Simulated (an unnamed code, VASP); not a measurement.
Two plane-wave programs on RbSb2P2

```
CELL_PARAMETERS angstrom
4.92031 0.00000 0.00000
0.00000 4.92031 0.00000
0.00000 0.00000 5.50336
ATOMIC_POSITIONS crystal
Rb 0.00000 0.00000 0.50000
Sb 0.50000 0.00000 0.00000
Sb 0.00000 0.50000 0.00000
P 0.50000 0.50000 0.30095
P 0.50000 0.50000 0.69905
```

Alike in both runs: functional PBE; k mesh 4 × 4 × 4; occupations gaussian, width 0.1 eV; no spin polarisation.

The unnamed code relaxed the structure, and its values are those at the end. VASP's run is a single point on that final structure, the one shown.

|  | VASP | unnamed code |
| --- | --- | --- |
| version | VASP 6.6.1 | unnamed code |
| potentials or method | VASP PAW PBE potentials, release 64 (Rb_sv, Sb, P) | scalar-relativistic, plane waves, PAW |
| plane-wave cutoff (eV) | 520 | 420 |
| valence electrons in the cell | 29 | 49 |

```tsv
	VASP	unnamed code	unnamed code less VASP
gap on the k mesh at the Fermi level (eV)	none	none	-
pressure (GPa)	0.0	0.1	+0.07
rms of the force components (eV/Å)	0.016	0.004	-0.0113
```

A gap of «none» marks a metal or a gap that the smearing closes. The two sets of potentials don't hold the same shells in valence.

The runs have no spin-orbit coupling, so splittings on Sb are missing.

Time and hardware:

|  | unnamed code | VASP |
| --- | --- | --- |
| wall time | 42 s | not given |
| run on | 1 thread | 1 core |
| processor | Arm Neoverse V2 | Intel Xeon Platinum 8488C (Sapphire Rapids) |
| launch command | `dft run input.yaml --threads 1 --pin off --max-ram 2048MiB --backend cpu --events-out ev --progress --plain --runs-dir out` | `mpirun -np 1 vasp_std > vasp.out` |

Each run was timed once on a shared host, so it is rough. The unnamed code's time covers its whole relaxation, of 13 steps. The unnamed code was a development build.
